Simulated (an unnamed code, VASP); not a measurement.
# Cross-check of Ta2NO2 between VASP and the unnamed code, part 2 of 2

Wanted: the spread between two codes on one cell, functional and k mesh. The cell is taken from a series of runs on this material, whose earlier steps may have relaxed, scaled, displaced or heated it; both programs get it as it stands.

VASP 6.6.1 and the unnamed code.

So far. Step 3 (VASP: single point, PBEsol, pair 1): The run ends at a pressure of 0.25 GPa, with forces up to 0.081 eV/Å.

## 6. The unnamed code: single point, PBEsol, pair 2

Level of this step: the unnamed code beside VASP: Kohn-Sham DFT, plane waves, PBEsol (unnamed code).

With cell and atoms fixed, the geometry can't cause a difference; cores, projectors, grids and the points listed under the comparison can.

The cell is taken from a series of runs on this material, whose earlier steps may have relaxed, scaled, displaced or heated it; both programs get it as it stands.

Input file input.yaml:

```yaml
crystal:
  lattice:
    - [3.1012477371, 0.0, 0.0]
    - [0.0, 5.3715186475, 0.0]
    - [0.0, 0.0, 32.6]
  atoms:
    - { symbol: "N", position: [0.5, 0.5, 0.3067484663] }
    - { symbol: "N", position: [0.0, 0.0, 0.3067484663] }
    - { symbol: Ta, position: [0.0, 0.3390977036, 0.3428440705] }
    - { symbol: Ta, position: [0.5, 0.8275689631, 0.3432528937] }
    - { symbol: Ta, position: [0.5, 0.1724310369, 0.2702440388] }
    - { symbol: Ta, position: [1.0, 0.6609022964, 0.270652862] }
    - { symbol: O, position: [0.5, 0.1645894225, 0.3749329142] }
    - { symbol: O, position: [1.0, 0.6687439109, 0.3772894933] }
    - { symbol: O, position: [0.0, 0.3312560891, 0.2362074393] }
    - { symbol: O, position: [0.5, 0.8354105775, 0.2385640183] }
  periodic: [true, true, false]
kpoints:
  mp_grid: { grid: [12, 8, 1] }
hamiltonian:
  xc: pbesol
  pseudopotentials: { kind: paw, paw: { folder: soft_1 }, xc_functional: pbe }
scf:
  occupations: { method: methfessel_paxton, width: 0.2 }
output:
  forces: true
  stress: true
  eigenvalues: true
```

Started as:

```sh
> dft run input.yaml --threads 4 --pin off --max-ram 16384MiB --backend cpu --events-out ev --progress --plain --runs-dir out
```

Numbers of over 12 decimals in the logs are rounded to 6 here.

What it wrote:

```text
[...]
Crystal: 10 atoms, lattice volume = 543.064 Å³
Basis set: ecut = 420 eV, 10623 PW (Γ), exchange–correlation on 48×72×450 points (8 copies of the dense FFT grid, shifted against one another)
Bands: 53, of which v1, the nominal top of the filled ones, is band 43 counted from 1 (42 counted from 0)
Symmetry: 4 space group operations
[...]
k-points: 35 of 96
[...]
k-point 0: bands = [... 39 lower, -9.1407, -7.6182, -6.5658, -6.5328, -5.6650, -4.1473, -3.8427, -3.8088, ... 6 higher]
  k-point 1: bands = [... 39 lower, -9.2069, -7.6048, -6.5038, -6.3873, -5.6646, -4.1082, -3.7969, -3.7718, ... 6 higher]
  k-point 2: bands = [... 39 lower, -9.0379, -7.5481, -6.6510, -5.9797, -5.4873, -4.0676, -3.8991, -3.8517, ... 6 higher]
  k-point 34: bands = [... 39 lower, -9.4851, -7.7590, -7.4522, -4.1871, -4.0483, -3.4815, -3.3479, -3.2407, ... 6 higher]
[key lines of the parts left out:]
SCF converged after 8 iterations
Free energy (F): -42239.139550 eV
Fermi energy:    -5.239300 eV
P = ½ c Tr σ = 0.1043 N/m
```

Run time: 23 s. Hardware: 4 threads of Arm Neoverse V2, shared host; peak memory 1.5 GiB.

## 7. VASP: single point, PBEsol, pair 2

The same cell, functional, mesh and smearing now go to VASP, with its own data sets.

Input file INCAR:

```
SYSTEM = Ta2NO2
PREC = Accurate
ENCUT = 520
EDIFF = 1E-06
NELM = 120
ISMEAR = 1
SIGMA = 0.2
LREAL = .FALSE.
ALGO = Normal
GGA = PS
NBANDS = 49
LASPH = .TRUE.
LORBIT = 11
LWAVE = .FALSE.
LCHARG = .FALSE.
ISIF = 2
LDIPOL = .TRUE.
IDIPOL = 3
DIPOL = 0.5 0.5 0.307
LVHAR = .TRUE.
GGA_COMPAT = .FALSE.
NELMDL = -8
KPAR = 2
```

Input file POSCAR:

```
Ta2NO2
1.0
    3.1012477371      0.0000000000      0.0000000000
    0.0000000000      5.3715186475      0.0000000000
    0.0000000000      0.0000000000     32.6000000000
N Ta O
2 4 4
Direct
    0.5000000000      0.5000000000      0.3067484663
    0.0000000000      0.0000000000      0.3067484663
    0.0000000000      0.3390977036      0.3428440706
    0.5000000000      0.8275689631      0.3432528938
    0.5000000000      0.1724310369      0.2702440388
    0.0000000000      0.6609022964      0.2706528620
    0.5000000000      0.1645894225      0.3749329142
    0.0000000000      0.6687439109      0.3772894933
    0.0000000000      0.3312560891      0.2362074393
    0.5000000000      0.8354105775      0.2385640183
```

Input file KPOINTS:

```
Automatic mesh
0
Gamma
12 8 1
0 0 0
```

The projector-augmented-wave data sets are N, Ta_pv and O (PBE family, release 64).

Started as:

```sh
> mpirun -np 2 vasp_std
```

What it wrote:

```text
[banner, memory and clock lines left out]
running    2 mpi-ranks, on    1 nodes
[...]
[... a notice as in an earlier step ...]

 LDA part: xc-table for (Slater+PW92), standard interpolation
 POSCAR, INCAR and KPOINTS ok, starting setup
[...]
entering main loop
       N       E                     dE             d eps       ncg     rms          rms(c)
DAV:   1     0.729192113544E+03    0.72919E+03   -0.38866E+04  4278   0.129E+03
DAV:   2    -0.279898228164E+02   -0.75718E+03   -0.73976E+03  4680   0.328E+02
DAV:   3    -0.118510817927E+03   -0.90521E+02   -0.89167E+02  4049   0.113E+02
DAV:   4    -0.121872302781E+03   -0.33615E+01   -0.33308E+01  4491   0.231E+01
[...]
DAV:  27    -0.107392425366E+03   -0.23778E-05   -0.12558E-07  2248   0.971E-04    0.396E-04
DAV:  28    -0.107392426879E+03   -0.15128E-05   -0.71056E-08  2188   0.723E-04    0.152E-04
DAV:  29    -0.107392427238E+03   -0.35880E-06   -0.38999E-08  2125   0.500E-04
   1 F= -.10739243E+03 E0= -.10738895E+03  d E =-.104303E-01
```

From OUTCAR (step 7):

```text
  Total        1.2542051      0.8937801      0.5072634      0.0000000     -0.0894336      0.0000000
  in kB        3.7002239      2.6368784      1.4965560      0.0000000     -0.2638518      0.0000000
  external PRESSURE =       2.6112194 kB  Pullay stress =       0.0000000 kB

 POSITION                                       TOTAL-FORCE (eV/Angst)
 -----------------------------------------------------------------------------------
      1.55062      2.68576     10.00000         0.000000     -0.000000      0.000000
      0.00000      0.00000     10.00000         0.000000     -0.000000      0.000000
      0.00000      1.82147     11.17672         0.000000      0.177337      0.111193
      1.55062      4.44530     11.19004         0.000000     -0.195382      0.106942
      1.55062      0.92622      8.80996         0.000000      0.195382     -0.106942
      0.00000      3.55005      8.82328         0.000000     -0.177337     -0.111193
      1.55062      0.88410     12.22281         0.000000     -0.018864     -0.027935
      0.00000      3.59217     12.29964         0.000000      0.009746      0.056562
      0.00000      1.77935      7.70036         0.000000     -0.009746     -0.056562
      1.55062      4.48742      7.77719         0.000000      0.018864      0.027935
 -----------------------------------------------------------------------------------
    total drift:                                0.000000     -0.000007      0.000259

  FREE ENERGIE OF THE ION-ELECTRON SYSTEM (eV)
  ---------------------------------------------------
  free  energy   TOTEN  =      -107.3924272376 eV

  energy  without entropy=     -107.3819969629  energy(sigma->0) =     -107.38895048

[... 2 parts as in an earlier step ...]

[... 1 further part left out ...]
[key lines of the parts left out:]
E-fermi :  -2.7783
```

The run ends at a pressure of 0.26 GPa, with forces up to 0.22 eV/Å.

## 8. Comparison

What differs besides the data sets and the points named for the pairs above, as far as they apply: the data sets hold 86 valence electrons in the unnamed code (on its PAW soft_1 files) and 78 in VASP. Total energies have different zeros and are not compared.

Forces (eV/Å; atoms numbered as in POSCAR):

```csv
atom,"unnamed code x, y, z","VASP x, y, z"
N1,"0.000, 0.000, 0.000","0.000, 0.000, 0.000"
N2,"0.000, 0.000, 0.000","0.000, 0.000, 0.000"
Ta3,"0.000, 0.167, 0.110","0.000, 0.177, 0.111"
Ta4,"0.000, -0.185, 0.109","0.000, -0.195, 0.107"
Ta5,"0.000, 0.185, -0.109","0.000, 0.195, -0.107"
Ta6,"0.000, -0.167, -0.110","0.000, -0.177, -0.111"
O7,"0.000, -0.018, -0.101","0.000, -0.019, -0.028"
O8,"0.000, 0.009, -0.031","0.000, 0.010, 0.057"
O9,"0.000, -0.009, 0.031","0.000, -0.010, -0.057"
O10,"0.000, 0.018, 0.101","0.000, 0.019, 0.028"
```

The forces differ by 30 meV/Å r.m.s., which is 36.8 % of the r.m.s. force of 0.081 eV/Å (both taken over all components). Where the cell holds vacuum, a pressure given here is an average over it and none of the material.

## 9. The unnamed code: single point, PBEsol, pair 3

With cell and atoms fixed, the geometry can't cause a difference; cores, projectors, grids and the points listed under the comparison can.

The cell is taken from a series of runs on this material, whose earlier steps may have relaxed, scaled, displaced or heated it; both programs get it as it stands.

input.yaml, the sections that differ from step 6:

```yaml
crystal:
  lattice:
    - [3.1012477371, 0.0, 0.0]
    - [0.0, 5.3715186475, 0.0]
    - [0.0, 0.0, 32.6]
  atoms:
    - { symbol: "N", position: [0.5, 0.5, 0.3067484663] }
    - { symbol: "N", position: [0.0, 0.0, 0.3067484663] }
    - { symbol: Ta, position: [0.0, 0.3448620738, 0.3426396589] }
    - { symbol: Ta, position: [0.5, 0.8218045929, 0.3434573054] }
    - { symbol: Ta, position: [0.5, 0.1781954071, 0.2700396272] }
    - { symbol: Ta, position: [1.0, 0.6551379262, 0.2708572736] }
    - { symbol: O, position: [0.5, 0.1625121782, 0.3737546247] }
    - { symbol: O, position: [1.0, 0.6708211551, 0.3784677828] }
    - { symbol: O, position: [0.0, 0.3291788449, 0.2350291498] }
    - { symbol: O, position: [0.5, 0.8374878218, 0.2397423078] }
  periodic: [true, true, false]
# kpoints, hamiltonian, scf, output: as in step 6
```

Started as:

```sh
> dft run input.yaml --threads 4 --pin off --max-ram 16384MiB --backend cpu --events-out ev --progress --plain --runs-dir out
```

What it wrote:

```text
[...]
Crystal: 10 atoms, lattice volume = 543.064 Å³
Basis set: ecut = 420 eV, 10623 PW (Γ), exchange–correlation on 48×72×450 points (8 copies of the dense FFT grid, shifted against one another)
Bands: 53, of which v1, the nominal top of the filled ones, is band 43 counted from 1 (42 counted from 0)
Symmetry: 4 space group operations
[...]
k-points: 35 of 96
[...]
k-point 0: bands = [... 39 lower, -9.0855, -7.6624, -6.5694, -6.4362, -5.6909, -4.2441, -3.8604, -3.8294, ... 6 higher]
  k-point 1: bands = [... 39 lower, -9.1354, -7.6468, -6.4223, -6.4021, -5.6845, -4.1983, -3.8762, -3.8249, ... 6 higher]
  k-point 2: bands = [... 39 lower, -8.9873, -7.5940, -6.5828, -6.0335, -5.5035, -4.1509, -4.0170, -3.7843, ... 6 higher]
  k-point 34: bands = [... 39 lower, -9.4141, -7.9297, -7.3053, -4.2836, -4.0308, -3.5969, -3.2935, -3.1512, ... 6 higher]
[key lines of the parts left out:]
SCF converged after 9 iterations
Free energy (F): -42239.166408 eV
Fermi energy:    -5.207483 eV
P = ½ c Tr σ = 0.2235 N/m
```

Elapsed: 23 s, on 4 threads of Arm Neoverse V2, shared host; peak memory 1.5 GiB.

## 10. VASP: single point, PBEsol, pair 3

The same cell, functional, mesh and smearing now go to VASP, with its own data sets.

INCAR is that of step 7.

Input file POSCAR:

```
Ta2NO2
1.0
    3.1012477371      0.0000000000      0.0000000000
    0.0000000000      5.3715186475      0.0000000000
    0.0000000000      0.0000000000     32.6000000000
N Ta O
2 4 4
Direct
    0.5000000000      0.5000000000      0.3067484663
    0.0000000000      0.0000000000      0.3067484663
    0.0000000000      0.3448620738      0.3426396589
    0.5000000000      0.8218045929      0.3434573054
    0.5000000000      0.1781954071      0.2700396272
    0.0000000000      0.6551379262      0.2708572736
    0.5000000000      0.1625121782      0.3737546248
    0.0000000000      0.6708211551      0.3784677828
    0.0000000000      0.3291788449      0.2350291498
    0.5000000000      0.8374878218      0.2397423078
```

KPOINTS is that of step 7.

Started as:

```sh
> mpirun -np 2 vasp_std
```

What it wrote:

```text
[... set-up lines as in an earlier step ...]
 entering main loop
       N       E                     dE             d eps       ncg     rms          rms(c)
DAV:   1     0.729200577783E+03    0.72920E+03   -0.38871E+04  4286   0.129E+03
DAV:   2    -0.282176572805E+02   -0.75742E+03   -0.74083E+03  4690   0.328E+02
DAV:   3    -0.118438523628E+03   -0.90221E+02   -0.88952E+02  4049   0.113E+02
DAV:   4    -0.121797129589E+03   -0.33586E+01   -0.33284E+01  4475   0.230E+01
[...]
DAV:  27    -0.107421656415E+03   -0.36730E-05   -0.19315E-07  2298   0.906E-04    0.327E-04
DAV:  28    -0.107421657558E+03   -0.11428E-05   -0.53532E-08  2154   0.749E-04    0.135E-04
DAV:  29    -0.107421658203E+03   -0.64532E-06   -0.35885E-08  2078   0.576E-04
   1 F= -.10742166E+03 E0= -.10742058E+03  d E =-.322397E-02
```

Hardware: 2 MPI ranks of Intel Xeon 6975P-C (Granite Rapids), shared host.

Parts of OUTCAR (step 10):

```text
  Total        1.7589472      0.6169848      0.4783058      0.0000000     -0.3493412      0.0000000
  in kB        5.1893414      1.8202619      1.4111238      0.0000000     -1.0306455      0.0000000
  external PRESSURE =       2.8069090 kB  Pullay stress =       0.0000000 kB

 POSITION                                       TOTAL-FORCE (eV/Angst)
 -----------------------------------------------------------------------------------
      1.55062      2.68576     10.00000         0.000000     -0.000000      0.000000
      0.00000      0.00000     10.00000         0.000000     -0.000000      0.000000
      0.00000      1.85243     11.17005         0.000000      0.020726      0.431866
      1.55062      4.41434     11.19671         0.000000     -0.013747      0.197065
      1.55062      0.95718      8.80329         0.000000      0.013747     -0.197065
      0.00000      3.51909      8.82995         0.000000     -0.020726     -0.431866
      1.55062      0.87294     12.18440         0.000000     -0.011362     -0.103856
      0.00000      3.60333     12.33805         0.000000     -0.068094     -0.086211
      0.00000      1.76819      7.66195         0.000000      0.068094      0.086211
      1.55062      4.49858      7.81560         0.000000      0.011362      0.103856
 -----------------------------------------------------------------------------------
    total drift:                                0.000000      0.000002      0.000039

  FREE ENERGIE OF THE ION-ELECTRON SYSTEM (eV)
  ---------------------------------------------------
  free  energy   TOTEN  =      -107.4216582032 eV

  energy  without entropy=     -107.4184342368  energy(sigma->0) =     -107.42058355

[... 2 parts as in an earlier step ...]

[... 1 further part left out ...]
[key lines of the parts left out:]
E-fermi :  -2.7492
```

The run ends at a pressure of 0.28 GPa, with forces up to 0.43 eV/Å.

## 11. Differences

What differs besides the data sets and the points named for the pairs above, as far as they apply: the data sets hold 86 valence electrons in the unnamed code (on its PAW soft_1 files) and 78 in VASP. Total energies have different zeros and are not compared.

Forces (eV/Å; atoms numbered as in POSCAR):

| atom | unnamed code x, y, z | VASP x, y, z |
| --- | --- | --- |
| N1 | 0.000, 0.000, 0.000 | 0.000, 0.000, 0.000 |
| N2 | 0.000, 0.000, 0.000 | 0.000, 0.000, 0.000 |
| Ta3 | 0.000, 0.014, 0.426 | 0.000, 0.021, 0.432 |
| Ta4 | 0.000, -0.008, 0.206 | 0.000, -0.014, 0.197 |
| Ta5 | 0.000, 0.008, -0.206 | 0.000, 0.014, -0.197 |
| Ta6 | 0.000, -0.014, -0.426 | 0.000, -0.021, -0.432 |
| O7 | 0.000, -0.011, -0.175 | 0.000, -0.011, -0.104 |
| O8 | 0.000, -0.067, -0.178 | 0.000, -0.068, -0.086 |
| O9 | 0.000, 0.067, 0.178 | 0.000, 0.068, 0.086 |
| O10 | 0.000, 0.011, 0.175 | 0.000, 0.011, 0.104 |

The forces differ by 30 meV/Å r.m.s., which is 23.5 % of the r.m.s. force of 0.129 eV/Å (both taken over all components). Where the cell holds vacuum, a pressure given here is an average over it and none of the material.

## 12. Outcome

```yaml
r_m_s_force_difference_single_point_pbesol_pair_1: 30 meV/Å
r_m_s_force_difference_single_point_pbesol_pair_2: 30 meV/Å
r_m_s_force_difference_single_point_pbesol_pair_3: 30 meV/Å
```

What this shows: The r.m.s. force difference is 30 meV/Å (single point, PBEsol, pair 3), beyond the 12 meV/Å picked in this series as the mark of a large difference. The data sets hold unlike numbers of valence electrons (86 in the unnamed code and 78 in VASP), so part of the differences may come from the potentials. Single point, PBEsol, pair 1, VASP with the data sets N, Ta_sv_GW and O: r.m.s. force difference goes from 30 to 15 meV/Å. What causes the difference of the single point, PBEsol, pair 2 pair stays open here. What causes the difference of the single point, PBEsol, pair 3 pair stays open here. 3 further pairs of this series are not shown here. Such differences can come from data sets, numerical settings and the points named under the comparisons, not from the functional's error against experiment.

[Lines on the potential files, build, host, timing and source positions are cut from VASP's logs without a mark.]

[Logs are printed without paths, hosts, clocks, repeated set-up lines and the standing remarks that a program may print on its own settings, such as how far it seeks lower states.]

[Hosts, paths, dates, database ids (printed as entryN), source tags and the programs' standing remarks are cut or masked in the printed files.]

[VASP runs that did not converge can be left out without a line of their own.]
